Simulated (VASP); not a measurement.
A cell of Zn (hcp) near equilibrium:

```
CELL_PARAMETERS angstrom
      1.33565    -2.31342     0.00000
      1.33565     2.31342     0.00000
      0.00000     0.00000     4.85334
ATOMIC_POSITIONS crystal
  Zn 0.33333 0.66667 0.25000
  Zn 0.66667 0.33333 0.75000
```

These are PBE GGA, VASP's PBE PAW potentials (set 64) (plane waves; VASP) values and carry that method's errors.

| run | ΔE (meV/atom) | σxx | σyy | σzz | largest shear component, with its sign (GPa) | largest force (eV/Å) |
|---|---|---|---|---|---|---|
| as it is | 0.0 | 0.64 | 0.64 | 0.34 | 0.00 | 0.000 |
| after one change | 0.4 | 0.66 | 0.65 | 0.38 | -0.04 | 0.030 |
Stress is in GPa, positive when the cell is compressed.

Question: What was changed between the two runs?
(A) isotropic strain of +3.0 %
(B) atom 2 (Zn) moved by -0.050 Å along x
(C) biaxial strain of +0.5 % in the yz plane
(D) biaxial strain of -0.5 % in the xz plane

Answer: B, atom 2 (Zn) moved by -0.050 Å along x

The compound is Zn in the hcp structure.
